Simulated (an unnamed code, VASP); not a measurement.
## TaCr2 (TaCr2 in the C11b ordering): VASP beside the unnamed code

Wanted: the spread between two codes on one cell, functional and k mesh. The cell is generated by rule, not measured, and may not be a known phase. The cell is taken from a series of runs on this material, whose earlier steps may have relaxed, scaled, displaced or heated it; both programs get it as it stands.

Method: plane waves, with VASP 6.6.1 beside it; PBE, in the unnamed code.

The structure was built from a prototype and need not be the compound's stable phase.

## (1) The starting structure

The structure is tetragonal, space group I4/mmm (No. 139). Conventional cell: a = 3.012 Å, b = 3.012 Å, c = 9.157 Å, α = 90.00°, β = 90.00°, γ = 90.00°. Nearest to Ta lie 10 Cr at 2.67 to 2.96 Å. Cr has 4 Cr at 2.52 Å and 5 Ta at 2.67 to 2.96 Å nearest. Farther neighbours are not listed.

## (2) VASP: relaxation of cell and atoms, PBE, pair 1

The relaxed volume is the usual yardstick between codes: in a stiff, nearly cubic crystal its relative difference is about their pressure difference at one cell divided by the bulk modulus.

Lines of VASP's logs that name or quote its potential files are left out.

File INCAR:

```
SYSTEM = TaCr2
PREC = Accurate
ENCUT = 500
EDIFF = 1E-07
NELM = 120
ISMEAR = 0
SIGMA = 0.1
LREAL = .FALSE.
ALGO = Normal
GGA = PE
NBANDS = 23
LASPH = .TRUE.
LORBIT = 11
LWAVE = .FALSE.
LCHARG = .FALSE.
ISIF = 3
IBRION = 2
NSW = 80
EDIFFG = -0.005
GGA_COMPAT = .FALSE.
NELMIN = 4
KPAR = 2
```

File POSCAR:

```
TaCr2
1.0
    3.0123690000      0.0000000000      0.0000000000
    0.0000000000      3.0123690000      0.0000000000
    1.5061840000      1.5061840000      4.5782570000
Ta Cr
1 2
Direct
    0.0000000000      0.0000000000      0.0000000000
    0.6763810970      0.6763810970      0.6472380209
    0.3236189030      0.3236189030      0.3527619791
```

File KPOINTS:

```
Automatic mesh
0
Gamma
10 10 10
0 0 0
```

PAW data sets: Ta_pv and Cr_pv (PBE family, release 64).

Started as:

```console
> mpirun -np 2 vasp_std
```

Numbers of over 12 decimals in the logs are rounded to 6 here.

Log:

```text
[banner, memory and clock lines left out]
running    2 mpi-ranks, on    1 nodes
 distrk:  each k-point on    1 cores,    2 groups
 distr:  one band on    1 cores,    1 groups

 POSCAR found type information on POSCAR TaCr
 POSCAR found :  2 types and       3 ions
 LDA part: xc-table for (Slater+PW92), standard interpolation
 POSCAR, INCAR and KPOINTS ok, starting setup
 FFT: planning ... GRIDC
 FFT: planning ... GRID_SOFT
 FFT: planning ... GRID
 WAVECAR not read
 entering main loop
       N       E                     dE             d eps       ncg     rms          rms(c)
DAV:   1     0.368180362929E+03    0.36818E+03   -0.19615E+04  4716   0.170E+03
DAV:   2    -0.171783419133E+02   -0.38536E+03   -0.37674E+03  4853   0.510E+02
DAV:   3    -0.346860550778E+02   -0.17508E+02   -0.16898E+02  5977   0.112E+02
DAV:   4    -0.350705984551E+02   -0.38454E+00   -0.37908E+00  5255   0.158E+01
DAV:   5    -0.350817591937E+02   -0.11161E-01   -0.11158E-01  6222   0.250E+00    0.249E+01
DAV:   6    -0.369060875731E+02   -0.18243E+01   -0.78493E+01  6284   0.700E+01    0.186E+01
DAV:   7    -0.311724777430E+02    0.57336E+01   -0.44113E+01  6405   0.433E+01    0.814E+00
DAV:   8    -0.308355776093E+02    0.33690E+00   -0.23131E+00  5884   0.118E+01    0.236E+00
DAV:   9    -0.308243882990E+02    0.11189E-01   -0.79257E-02  5895   0.210E+00    0.594E-01
DAV:  10    -0.308240350117E+02    0.35329E-03   -0.61564E-03  5522   0.723E-01    0.175E-01
DAV:  11    -0.308239871090E+02    0.47903E-04   -0.88178E-04  5957   0.240E-01    0.476E-02
DAV:  12    -0.308239883543E+02   -0.12452E-05   -0.84233E-05  6923   0.648E-02    0.206E-02
DAV:  13    -0.308239834551E+02    0.48992E-05   -0.10659E-05  5487   0.360E-02    0.411E-03
DAV:  14    -0.308239830403E+02    0.41478E-06   -0.67390E-07  5320   0.646E-03    0.180E-03
DAV:  15    -0.308239827742E+02    0.26605E-06   -0.35910E-08  2983   0.235E-03    0.424E-04
DAV:  16    -0.308239828488E+02   -0.74579E-07   -0.17750E-08  2689   0.134E-03
   1 F= -.30823983E+02 E0= -.30820263E+02  d E =-.308240E+02
[...]
2 F= -.30823239E+02 E0= -.30819511E+02  d E =0.744024E-03
[...]
3 F= -.30824293E+02 E0= -.30820570E+02  d E =-.310190E-03
[...]
4 F= -.30824293E+02 E0= -.30820570E+02  d E =-.310057E-03
 curvature:  -0.18 expect dE=-0.299E-05 dE for cont linesearch -0.595E-07
 ZBRENT: accuracy reached
 trial: gam=-0.00418 g(F)=  0.362E-05 g(S)=  0.134E-04 ort = 0.243E-04 (trialstep = 0.869E+00)
 search vector abs. value=  0.168E-04
 bond charge predicted
       N       E                     dE             d eps       ncg     rms          rms(c)
DAV:   1    -0.308243158434E+02   -0.22918E-04   -0.25387E-03  6015   0.800E-01    0.457E-02
DAV:   2    -0.308243112388E+02    0.46046E-05   -0.25960E-04  4930   0.174E-01    0.229E-02
DAV:   3    -0.308243077630E+02    0.34758E-05   -0.53531E-05  6692   0.593E-02    0.184E-02
DAV:   4    -0.308243029839E+02    0.47791E-05   -0.35214E-05  6495   0.408E-02    0.546E-03
DAV:   5    -0.308243028585E+02    0.12535E-06   -0.14366E-06  5489   0.109E-02    0.280E-03
DAV:   6    -0.308243028945E+02   -0.35994E-07   -0.10428E-07  3264   0.381E-03
   5 F= -.30824303E+02 E0= -.30820576E+02  d E =-.998839E-05
 trial-energy change:   -0.000010  1 .order   -0.000010   -0.000015   -0.000005
 step:   1.3360(harm=  1.3360)  dis= 0.00039  next Energy=   -30.824304 (dE=-0.113E-04)
 reached required accuracy - stopping structural energy minimisation
```

Hardware: 2 MPI ranks of Intel Xeon Platinum 8488C (Sapphire Rapids), shared host.

Parts of OUTCAR (step 2):

```text
ion  position               nearest neighbor table
   1  0.000  0.000  0.000-   2 2.67   3 2.67   2 2.67   2 2.67   3 2.67   3 2.67   2 2.67   3 2.67
                             3 2.96   2 2.96
   2  0.676  0.676  0.647-   3 2.52   3 2.52   3 2.52   3 2.52   1 2.67   1 2.67   1 2.67   1 2.67
                             1 2.96
   3  0.324  0.324  0.353-   2 2.52   2 2.52   2 2.52   2 2.52   1 2.67   1 2.67   1 2.67   1 2.67
                             1 2.96

  LATTYP: Found a body centered tetragonal cell.
 ALAT       =     3.0123690000
 C/A-ratio  =     3.0396389021

 Subroutine GETGRP returns: Found 16 space group operations
 (whereof 16 operations were pure point group operations)

The static configuration has the point symmetry D_4h.

 Found    102 irreducible k-points:

   k-points           NKPTS =    102   k-points in BZ     NKDIM =    102   number of bands    NBANDS=     23

   dimension x,y,z NGX =    24 NGY =   24 NGZ =   40
   dimension x,y,z NGXF=    48 NGYF=   48 NGZF=   80

   ENCUT  =  500.0 eV  36.75 Ry    6.06 a.u.   5.49  5.49  9.21*2*pi/ulx,y,z

   NELECT =      35.0000    total number of electrons

 k-points in reciprocal lattice and weights: Automatic mesh
   0.00000000  0.00000000  0.00000000       0.001
   0.10000000  0.00000000  0.00000000       0.008
   0.20000000  0.00000000  0.00000000       0.008
   0.30000000  0.00000000  0.00000000       0.008
   0.40000000  0.00000000 -0.00000000       0.008
   0.50000000  0.00000000 -0.00000000       0.004
   0.10000000  0.10000000  0.00000000       0.008
   0.20000000  0.10000000  0.00000000       0.016
   0.30000000  0.10000000  0.00000000       0.016
[...]
-0.10000000 -0.10000000  0.40000000       0.004
   0.00000000  0.00000000  0.50000000       0.001

 average (electrostatic) potential at core
       1 -33.6863       2 -68.0049       3 -68.0049

 E-fermi :   8.4732

 k-point     1 :       0.0000    0.0000    0.0000
  band No.  band energies     occupation
    ...
     13       5.8077      2.00000
     14       5.9145      2.00000
     15       8.0083      2.00000
     16       8.0600      2.00000
     17       8.0600      2.00000
     18       9.1446      0.00000
     19       9.1446      0.00000
     20      10.1650      0.00000
     21      10.2574      0.00000
     22      10.2932      0.00000
    ...

 k-point     2 :       0.1000    0.0000    0.0000
  band No.  band energies     occupation
    ...
     13       5.8842      2.00000
     14       6.0921      2.00000
     15       7.9406      2.00000
     16       8.0568      2.00000
     17       8.1023      2.00000
     18       8.9465      0.00000
     19       9.1003      0.00000
     20       9.6013      0.00000
     21      10.1057      0.00000
     22      10.2276      0.00000
    ...

 k-point     3 :       0.2000    0.0000    0.0000
  band No.  band energies     occupation
    ...
     13       6.0077      2.00000
     14       6.7014      2.00000
     15       7.7050      2.00000
     16       7.9261      2.00000
     17       8.0316      2.00000
     18       8.7600      0.00005
     19       9.1309      0.00000
     20       9.1858      0.00000
     21       9.5603      0.00000
     22       9.7036      0.00000
    ...

  Total       -0.0039120     -0.0039120      0.0061698      0.0000000     -0.0000000     -0.0000000
  in kB       -0.1513380     -0.1513380      0.2386839      0.0000000     -0.0000000     -0.0000000
  external PRESSURE =      -0.0213307 kB  Pullay stress =       0.0000000 kB

  energy-cutoff  :      500.00
  volume of cell :       41.42
      direct lattice vectors                 reciprocal lattice vectors
     3.008452233 -0.000000000  0.000000000     0.332396835  0.000000000 -0.109268492
    -0.000000000  3.008452233  0.000000000     0.000000000  0.332396835 -0.109268492
     1.504225617  1.504225617  4.575882994    -0.000000000 -0.000000000  0.218537056

 POSITION                                       TOTAL-FORCE (eV/Angst)
 -----------------------------------------------------------------------------------
      0.00000      0.00000      0.00000         0.000000      0.000000      0.000000
      3.00845      3.00845      2.96133         0.000000      0.000000     -0.003625
      1.50423      1.50423      1.61456        -0.000000     -0.000000      0.003625
 -----------------------------------------------------------------------------------
    total drift:                                0.000000     -0.000000     -0.000000

  FREE ENERGIE OF THE ION-ELECTRON SYSTEM (eV)
  ---------------------------------------------------
  free  energy   TOTEN  =       -30.8243028945 eV

  energy  without entropy=      -30.8168485230  energy(sigma->0) =      -30.82057571

 reached required accuracy - stopping structural energy minimisation

 total charge
# of ion       s       p       d       tot
------------------------------------------
    1        0.404   6.222   2.367   8.992
    2        0.410   6.345   4.214  10.969
    3        0.410   6.345   4.214  10.969
--------------------------------------------------
tot          1.224  18.912  10.796  30.931

[... 3 further parts left out ...]
```

CONTCAR:

```
TaCr2
   1.00000000000000
     3.0084522325892857   -0.0000000000000000    0.0000000001707966
    -0.0000000000000000    3.0084522325892857    0.0000000001707966
     1.5042256172040778    1.5042256172040778    4.5758829940935417
  Ta              Cr
     1     2
Direct
     0.0000000000000000    0.0000000000000000    0.0000000000000000
     0.6764202900028110    0.6764202900028110    0.6471596348943220
     0.3235797099971889    0.3235797099971889    0.3528403651056780
```

This run has no spin polarisation, so a moment on Cr, if there is one, isn't seen. Its electron count is odd, so without a moment it is a metal by construction. The run keeps the 16 symmetry operations of its start, so it cannot find a distortion of lower symmetry.

## (3) the unnamed code: relaxation of cell and atoms, PBE, pair 1

The unnamed code runs on its default PAW (the set named soft_2) files.

The same cell, functional, mesh and smearing now go to the unnamed code, which takes its cutoff from its data sets.

File input.yaml:

```yaml
crystal:
  lattice:
    - [3.0123686022, 0.0, 0.0]
    - [0.0, 3.0123686022, 0.0]
    - [1.5061843011, 1.5061843011, 4.5782569718]
  atoms:
    - { symbol: Ta, position: [0.0, 0.0, 0.0] }
    - { symbol: Cr, position: [0.676380948, 0.676380948, 0.647238104] }
    - { symbol: Cr, position: [0.323619052, 0.323619052, 0.352761896] }
kpoints:
  mp_grid: { grid: [10, 10, 10] }
hamiltonian:
  xc: pbe
scf:
  occupations: { method: gaussian, width: 0.1 }
output:
  forces: true
  stress: true
  eigenvalues: true
relax:
  adjacent_minimum: "off"
  f_tol: 0.005
  max_steps: 80
  cell: { stress_tol: 0.05 }
```

Started as:

```console
> dft run input.yaml --threads 4 --pin off --max-ram 8192MiB --backend cpu --events-out ev --progress --plain --runs-dir out
```

Log:

```text
Engine: dft, aarch64-unknown-linux-gnu
Pseudopotentials: kind: paw
Pseudopotential: Ta, paw, valence charge 13, recommended cutoff 420 eV (normal), Ta.paw
Pseudopotential: Cr, paw, valence charge 14, recommended cutoff 420 eV (normal), Cr.paw
Functional definition: PBE
  parameter kappa = 0.804
  parameter beta = 0.066725
  exchange = pbe_x(kappa = kappa, mu = beta*pi^2/3)
  correlation = pbe_c(beta = beta)
Crystal: 3 atoms, lattice volume = 41.545 Å³
Basis set: ecut = 420 eV, 787 PW (Γ), exchange–correlation on 48×48×72 points (8 copies of the dense FFT grid, shifted against one another)
Bands: 25, of which v1, the nominal top of the filled ones, is band 21 counted from 1 (20 counted from 0)
Symmetry: 16 space group operations
Space group: I4/mmm (ITA 139), of the structure as read, at distance tolerance 3.5e-5 Å
k-points: 102 of 1000
Non-local potential: Ta, projectors of the file, l = 0: 3, l = 1: 2, l = 2: 2, l = 3: 1
Non-local potential: Cr, projectors of the file, l = 0: 3, l = 1: 2, l = 2: 3, l = 3: 1
PAW form: soft (Blöchl's): semilocal exchange-correlation on the pseudo side does not see the compensation charge
PAW one-centre angular grid: Ta, 590 points (default); XC on 64 Gauss nodes
PAW one-centre angular grid: Cr, 590 points (default); XC on 64 Gauss nodes
Initial density: superposition of atomic densities (neutral atoms: chi_scale 0, normalization atom), corrected by the library's trained network
Initial wavefunctions: pseudopotential atomic-orbital guess
Functional: x = pbe(κ = 0.804, μ = 0.219515), c = pbe(β = 0.066725)
SCF iter   1: F=—  HF=-16687.704575 eV  |F-HF|=—  |Δ(HF+E_count)|=         —  Δρ=8.31e-3  dr2=4.70e-2  ethr=1.77e-3  ⟨swp⟩=3.6  Hψ=8597  notcnv=0
preconditioner: auto → Kerker (q_TF=auto, 2.722 Å⁻¹)  [metal: Δε(μ)=0.012 eV  Ē_g=3.459 eV  σ=0.100 eV  W_gap=0.07  n_scr=10 (ndim 8)  ℏωp=23.8 eV  f_vac=0.000  D(μ)=1.48/eV (n_scr^D=10)]
SCF iter   2: F=—  HF=-16687.703358 eV  |F-HF|=—  |Δ(HF+E_count)|=   1.22e-3  Δρ=2.64e-3  dr2=4.65e-3  ethr=1.15e-4  ⟨swp⟩=1.2  Hψ=3383  notcnv=0
SCF iter   3: F=—  HF=-16687.703204 eV  |F-HF|=—  |Δ(HF+E_count)|=   1.54e-4  Δρ=1.11e-3  dr2=9.12e-4  ethr=1.13e-5  ⟨swp⟩=2.0  Hψ=2883  notcnv=0
SCF iter   4: F=—  HF=-16687.703107 eV  |F-HF|=—  |Δ(HF+E_count)|=   9.64e-5  Δρ=3.37e-4  dr2=5.79e-5  ethr=2.22e-6  ⟨swp⟩=2.0  Hψ=3291  notcnv=0
SCF iter   5: F=—  HF=-16687.703098 eV  |F-HF|=—  |Δ(HF+E_count)|=   9.78e-6  Δρ=6.10e-5  dr2=1.81e-6  ethr=1.41e-7  ⟨swp⟩=2.0  Hψ=3274  notcnv=0
SCF iter   6: F=—  HF=-16687.703097 eV  |F-HF|=—  |Δ(HF+E_count)|=   3.50e-7  Δρ=2.22e-5  dr2=1.65e-7  ethr=4.40e-9  ⟨swp⟩=2.0  Hψ=3388  notcnv=0
SCF iter   7: F=-16687.703097 eV  HF=-16687.703097 eV  |F-HF|=1.70e-9  |Δ(HF+E_count)|=   8.88e-9  Δρ=3.10e-6  dr2=3.78e-9  ethr=2.44e-10  ⟨swp⟩=4.6  Hψ=7885  notcnv=0
SCF 1 converged in 7 iterations: F = -16687.703097 eV  dr2 = 3.78e-9
  greatest PAW one-centre occupation: 1.000 electrons in one spin orbital (limit 2), on the Cr atom at site 2 (counted from 0), in its partial waves of l = 0
relax step   1: F+E_penalty+E_count = -16687.70309724 eV  Δ(F+E_penalty+E_count) = +0.000e0 eV  max|allowed force component| = 5.068e-3 eV/Å  Δτ_max = 0.0000 Å  P = -0.470 GPa  Ω = 41.545 Å³  (7 SCF iters, dr2 threshold 1.00e-7 eV, accepted)
[...]
relax step   3: F+E_penalty+E_count = -16687.70327746 eV  Δ(F+E_penalty+E_count) = -8.392e-5 eV  max|allowed force component| = 5.177e-3 eV/Å  Δτ_max = 0.0008 Å  P = -0.005 GPa  Ω = 41.461 Å³  energy of the carried Pulay correction = +3.784e-5 eV  (6 SCF iters, dr2 threshold 3.00e-7 eV, accepted)
[...]
relax step   4: F+E_penalty+E_count = -16687.70327973 eV  Δ(F+E_penalty+E_count) = -2.261e-6 eV  max|allowed force component| = 1.546e-3 eV/Å  Δτ_max = 0.0002 Å  P = +0.005 GPa  Ω = 41.459 Å³  energy of the carried Pulay correction = +3.867e-5 eV  (6 SCF iters, dr2 threshold 1.68e-9 eV, accepted)
[...]
relax step   5: F+E_penalty+E_count = -16687.70324202 eV  Δ(F+E_penalty+E_count) = +3.771e-5 eV  max|allowed force component| = 1.551e-3 eV/Å  Δτ_max = 0.0000 Å  P = +0.004 GPa  Ω = 41.459 Å³  stress off target by 2.20e-2 GPa  SCF on the basis re-selected at this cell (its energy is not comparable with the rows above)  (8 SCF iters)
basis re-selected at this cell: Δ(F+E_penalty+E_count) = +3.771e-5 eV, ΔP = -0.001 GPa vs the last step (what re-selecting the basis moved, of the pressure what is left beyond the Pulay correction that the steps carried, after the strain that the cell walked since its last selection, with what the two solves' SCF thresholds leave and, on support functions, any second-order correction that the steps lacked; it is no m [...]
SCF converged after 8 iterations
Free energy (F): -16687.703242 eV
Harris-Foulkes:  -16687.703242 eV  (|F-HF|=0.00e0)
Internal energy: -16687.695875 eV  (E = F + TS)
E sigma→0 (E₀):  -16687.699559 eV
Entropy (-TS):   -0.007367 eV (-2.456 meV/atom)
Fermi energy:    18.892101 eV
--- Per-component energies (eV) ---
  E_band       = -398.372176
  E_kinetic    = 1053.243205
  E_local      = -3099.087308  (includes V_loc(G=0)·N_el)
  E_nonlocal   = 172.267876
  E_hartree    = 1314.653651
  E_xc         = -498.732115
  E_vxc        = -561.596902  (∫ρ·V_xc dr)
  E_paw        = -10786.923804  (= ΣΔE_a)
  E_vpaw       = -592.507310  (= ΣTr[D̂ρ^β])
  E_aug_tail   = 0.000962  (compensation charges beyond the density's cutoff)
  E_ewald      = -4843.118343
  E_smearing   = -0.007367  (= −TS)
  E_closure    = 0.000000  (closes the sum)
  Σ components = -16687.703242   (vs F -16687.703242, Δ=0.00e0)
--- Forces (eV/Å), atoms counted from 1 ---
  atom   1  Ta     0.00000000     0.00000000     0.00000000
  atom   2  Cr    -0.00000000     0.00000000    -0.00155065
  atom   3  Cr     0.00000000     0.00000000     0.00155065
  max |Σ_I F_I| component: 2.76e-30 eV/Å
--- Stress (GPa, compression-positive) ---
       -0.004912      -0.000000      -0.000000
       -0.000000      -0.004912      -0.000000
       -0.000000      -0.000000       0.022034
  P = ⅓ Tr σ = 0.0041 GPa (0.041 kbar)
--- Band table (eV; the first three rows and the last of 102) ---
  k-point 0: bands = [... 17 lower, 18.4330, 18.4828, 18.4828, 19.5739, 19.5739, 20.5989, 20.6884, 20.7255]
  k-point 1: bands = [... 17 lower, 18.4544, 18.4796, 18.4796, 19.4451, 19.4451, 20.5528, 20.6101, 20.6865]
  k-point 2: bands = [... 17 lower, 18.4733, 18.4733, 18.5141, 19.1836, 19.1836, 20.3809, 20.4309, 20.5913]
  k-point 101: bands = [... 17 lower, 17.2700, 17.3501, 18.9286, 19.5242, 20.1456, 20.3828, 20.3988, 20.5067]
--- Relaxed structure (4 steps of the walk, 4 accepted, 1 SCFs on fresh bases) ---
  F+E_penalty+E_count = -16687.70324202 eV   max|allowed force component| = 1.551e-3 eV/Å   (the final SCF, on the basis selected at the relaxed cell)
  cell:  # Å, volume = 41.4589 Å³
    - [3.009439, 0, 0.0]
    - [0, 3.009439, 0.0]
    - [1.504720, 1.504720, 4.577688]
  atoms:
    - { symbol: Ta, position: [0, 0, 0.0] }
    - { symbol: Cr, position: [0.676378, 0.676378, 0.647244] }
    - { symbol: Cr, position: [0.323622, 0.323622, 0.352756] }
```

The job ended after 6.7 s (4 threads of Arm Neoverse V2, shared host; peak memory 0.42 GiB).

The column dr2 measures how far the density is from self-consistency, as an energy; F and HF (Harris–Foulkes) agree once it is small.

## (4) Side by side

Known differences besides the potentials themselves: the data sets hold 41 valence electrons in the unnamed code (on its default PAW (the set named soft_2) files) and 35 in VASP; the cutoff is 420 eV in the unnamed code and 500 eV in VASP; the unnamed code adds a Pulay correction to the stress that steers its cell, VASP none. Total energies have different zeros and are not compared.

Compared:

```
                                         quantity  unnamed  VASP  difference
                                      volume (Å³)   41.46  41.42     +0.11 %
edge a after relaxation, in the typed setting (Å)   3.009  3.009     +0.03 %
edge c after relaxation, in the typed setting (Å)   5.048  5.046     +0.04 %
```

[end of part 1 of 2]

[Lines on the potential files, build, host, timing and source positions are cut from VASP's logs without a mark.]

[Logs are printed without paths, hosts, clocks, repeated set-up lines and the standing remarks that a program may print on its own settings, such as how far it seeks lower states.]

[Hosts, paths, dates, database ids (printed as entryN), source tags and the programs' standing remarks are cut or masked in the printed files.]

[VASP runs that did not converge can be left out without a line of their own.]
